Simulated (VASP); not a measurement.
# Ti2SiNi3 (P6/mmm) in VASP: a series of runs, part 2 of 2

VASP 6.6.1.

## 3. Single point, PBE, collinear spin, ferromagnetic start

Contents of INCAR:

```
SYSTEM = Ti2SiNi3
PREC = Accurate
ENCUT = 600
EDIFF = 1E-6
ISMEAR = 0
SIGMA = 0.1
LREAL = .FALSE.
LASPH = .TRUE.
NELM = 200
ALGO = Normal
ISIF = 2
LWAVE = .FALSE.
LCHARG = .TRUE.
ISPIN = 2
MAGMOM = 0 0 0 2 2 2
LORBIT = 11
LMAXMIX = 4
GGA = PE
LELF = .TRUE.
LVHAR = .TRUE.
NBANDS = 42
GGA_COMPAT = .FALSE.
```

Contents of KPOINTS:

```
Automatic mesh
0
G
  6 6 4
  0 0 0
```

Contents of POSCAR:

```
Ti2SiNi3
1.0
    4.7833945108      0.0000000000      0.0000000000
   -2.3916972554      4.1425411626      0.0000000000
    0.0000000000      0.0000000000      4.3487605127
Ti Si Ni
2 1 3
Direct
    0.3333333333      0.6666666667      0.0000000000
    0.6666666667      0.3333333333      0.0000000000
    0.0000000000      0.0000000000      0.0000000000
    0.5000000000      0.0000000000      0.5000000000
    0.0000000000      0.5000000000      0.5000000000
    0.5000000000      0.5000000000      0.5000000000
```

Potentials or basis: VASP PAW PBE potentials, release 64 (Ti_sv, Si, Ni).

Launch:

```sh
> cat potpaw_PBE.64/Ti_sv/POTCAR potpaw_PBE.64/Si/POTCAR potpaw_PBE.64/Ni/POTCAR > POTCAR
> mpirun -np 1 vasp_std > vasp.out
```

It took 10 min on 1 thread of Oxide Virtual Turin-like, shared host; peak memory 0.32 GiB.

The run converged. Its results:

| Quantity | Value |
| --- | --- |
| Free energy | -37.5104 eV |
| Pressure | 0.0 GPa |
| Net moment | 0.15 μB per cell |
| Site moments | Ti -0.01; Si +0.01; Ni +0.06 μB |
| Valence electrons inside the program's atomic spheres | Ti 10.34; Si 1.53; Ni 9.34 |

Stress tensor (GPa, compression positive):
```
 0.09  0.00  0.00
 0.00  0.09  0.00
 0.00  0.00 -0.07
```

Levels at points of the mesh, in eV from the Fermi level:
Spin up:
| k point | band 27 | band 28 | band 29 | band 30 | band 31 | band 32 |
| --- | --- | --- | --- | --- | --- | --- |
| (0.00, 0.00, 0.00) | -0.67 | -0.67 | -0.20 | -0.20 | 0.21 | 1.20 |
| (0.50, 0.00, 0.00) | -0.56 | -0.27 | 0.12 | 0.14 | 0.30 | 0.31 |
| (0.00, 0.00, 0.50) | -0.13 | 0.22 | 0.27 | 0.27 | 0.48 | 0.48 |
| (0.50, 0.00, 0.50) | -0.91 | -0.71 | -0.31 | 0.27 | 0.88 | 1.06 |
Spin down:
```
           k point  band 27  band 28  band 29  band 30  band 31  band 32
(0.00, 0.00, 0.00)    -0.63    -0.63    -0.20    -0.20     0.32     1.20
(0.50, 0.00, 0.00)    -0.53    -0.26     0.14     0.16     0.30     0.30
(0.00, 0.00, 0.50)    -0.14     0.25     0.25     0.32     0.48     0.48
(0.50, 0.00, 0.50)    -0.90    -0.66    -0.30     0.27     0.93     1.08
```

Caveat: the k points lie up to 0.36 Å⁻¹ apart.

## 4. Single point, PBE, collinear spin, ferromagnetic start

This run uses another cell than the first one, of 15.00 Å³/atom.

Contents of INCAR:

```
PREC = Accurate
ENCUT = 600
EDIFF = 1E-6
ISMEAR = 0
SIGMA = 0.1
LREAL = F
LASPH = T
NELM = 200
ALGO = Normal
ISIF = 2
LWAVE = F
LCHARG = T
ISPIN = 2
MAGMOM = 0 0 0 2 2 2
LORBIT = 11
LMAXMIX = 4
GGA = PE
LELF = T
LVHAR = T
NBANDS = 42
GGA_COMPAT = F
```

Contents of KPOINTS:

```
regular mesh
0
Gamma
  6 6 4
```

Contents of POSCAR:

```
Ti2SiNi3
1.0
    5.0831230400      0.0000000000      0.0000000000
   -2.5415615200      4.4021136800      0.0000000000
    0.0000000000      0.0000000000      4.0218119200
Ti Si Ni
2 1 3
Direct
    0.3333333300      0.6666666700      0.0000000000
    0.6666666700      0.3333333300      0.0000000000
    0.0000000000      0.0000000000      0.0000000000
    0.5000000000      0.0000000000      0.5000000000
    0.0000000000      0.5000000000      0.5000000000
    0.5000000000      0.5000000000      0.5000000000
```

Potentials or basis: VASP PAW PBE potentials, release 64 (Ti_sv, Si, Ni).

Launch:

```sh
> cat potpaw_PBE.64/Ti_sv/POTCAR potpaw_PBE.64/Si/POTCAR potpaw_PBE.64/Ni/POTCAR > POTCAR
> mpirun -np 1 vasp_std > vasp.out
```

OUTCAR:

```text
PREC = Accurate
   ENCUT = 600
   EDIFF = 1E-6
   ISMEAR = 0
   LREAL = F
   LASPH = T
   NELM = 200
   ISIF = 2
   ISPIN = 2
   LORBIT = 11
   GGA = PE

 ion  position               nearest neighbor table
   1  0.333  0.667  0.000-   4 2.49   4 2.49   5 2.49   5 2.49   6 2.49   6 2.49   3 2.93   3 2.93
                             3 2.93
   2  0.667  0.333  0.000-   4 2.49   4 2.49   5 2.49   5 2.49   6 2.49   6 2.49   3 2.93   3 2.93
                             3 2.93
   3  0.000  0.000  0.000-   1 2.93   2 2.93   1 2.93   2 2.93   2 2.93   1 2.93
   4  0.500  0.000  0.500-   1 2.49   2 2.49   1 2.49   2 2.49   5 2.54   6 2.54   6 2.54   5 2.54

   5  0.000  0.500  0.500-   1 2.49   2 2.49   1 2.49   2 2.49   4 2.54   4 2.54   6 2.54   6 2.54

   6  0.500  0.500  0.500-   1 2.49   2 2.49   1 2.49   2 2.49   4 2.54   4 2.54   5 2.54   5 2.54

  LATTYP: Found a hexagonal cell.
 ALAT       =     5.0831230400
 C/A-ratio  =     0.7912088471

  Lattice vectors:

 A1 = (   5.0831230400,   0.0000000000,   0.0000000000)
[... 2065 lines left out ...]
  Total       -4.4217090     -4.4217089      2.3256471      0.0000000      0.0000000      0.0000000
  in kB      -78.7203656    -78.7203655     41.4038535      0.0000000      0.0000000      0.0000000
  external PRESSURE =     -38.6789592 kB  Pullay stress =       0.0000000 kB

 VOLUME and BASIS-vectors are now :
 -----------------------------------------------------------------------------
  energy-cutoff  :      600.00
  volume of cell :       89.99
      direct lattice vectors                 reciprocal lattice vectors
     5.083123040  0.000000000  0.000000000     0.196729450  0.113581801  0.000000000
    -2.541561520  4.402113680  0.000000000     0.000000000  0.227163602  0.000000000
     0.000000000  0.000000000  4.021811920     0.000000000  0.000000000  0.248644148

 POSITION                                       TOTAL-FORCE (eV/Angst)
 -----------------------------------------------------------------------------------
     -0.00000      2.93474      0.00000        -0.000000      0.000000     -0.000000
      2.54156      1.46737      0.00000         0.000000      0.000000      0.000000
      0.00000      0.00000      0.00000         0.000000      0.000000     -0.000000
      2.54156      0.00000      2.01091         0.000000      0.000000     -0.000000
     -1.27078      2.20106      2.01091         0.000000      0.000000     -0.000000
      1.27078      2.20106      2.01091         0.000000      0.000000     -0.000000
 -----------------------------------------------------------------------------------
    total drift:                                0.000000     -0.000000      0.000000

  FREE ENERGIE OF THE ION-ELECTRON SYSTEM (eV)
  ---------------------------------------------------
  free  energy   TOTEN  =       -37.1282650519 eV

  energy  without entropy=      -37.0782935372  energy(sigma->0) =      -37.10327929

 total charge

# of ion       s       p       d       tot
------------------------------------------
    1        2.237   6.154   1.919  10.310
    2        2.237   6.154   1.919  10.310
    3        0.824   0.640   0.000   1.464
    4        0.544   0.416   8.355   9.315
    5        0.544   0.416   8.355   9.315
    6        0.544   0.416   8.355   9.315
--------------------------------------------------
tot          6.929  14.196  28.903  50.028

 magnetization (x)

# of ion       s       p       d       tot
------------------------------------------
    1        0.000   0.000   0.001   0.001
    2        0.000   0.000   0.001   0.001
    3       -0.000   0.000   0.000   0.000
    4        0.000   0.000   0.000   0.000
    5        0.000   0.000   0.000   0.000
    6        0.000   0.000   0.000   0.000
--------------------------------------------------
tot          0.000   0.000   0.001   0.002
```

stdout:

```text
POSCAR found type information on POSCAR TiSiNi
 POSCAR found :  3 types and       6 ions
 scaLAPACK will be used
 LDA part: xc-table for (Slater+PW92), standard interpolation
 POSCAR, INCAR and KPOINTS ok, starting setup
 FFT: planning ... GRIDC
 FFT: planning ... GRID_SOFT
 FFT: planning ... GRID
 WAVECAR not read
 entering main loop
```

It took 8 min on 1 thread of Oxide Virtual Turin-like, shared host; peak memory 0.33 GiB.

Results:

- Free energy: -37.1283 eV
- Pressure: -3.9 GPa
- Band gap on the k mesh: zero (filled and empty bands overlap)
- Net moment: 0.00 μB per cell
- Valence electrons inside the program's atomic spheres: Ti 10.31; Si 1.46; Ni 9.31

Stress tensor (GPa, compression positive):
```
-7.87  0.00  0.00
 0.00 -7.87  0.00
 0.00  0.00  4.14
```

Caveat: the k points lie up to 0.39 Å⁻¹ apart, too coarse for converged energies and pressures of a metal; the moments typed at the start vanished in this run.
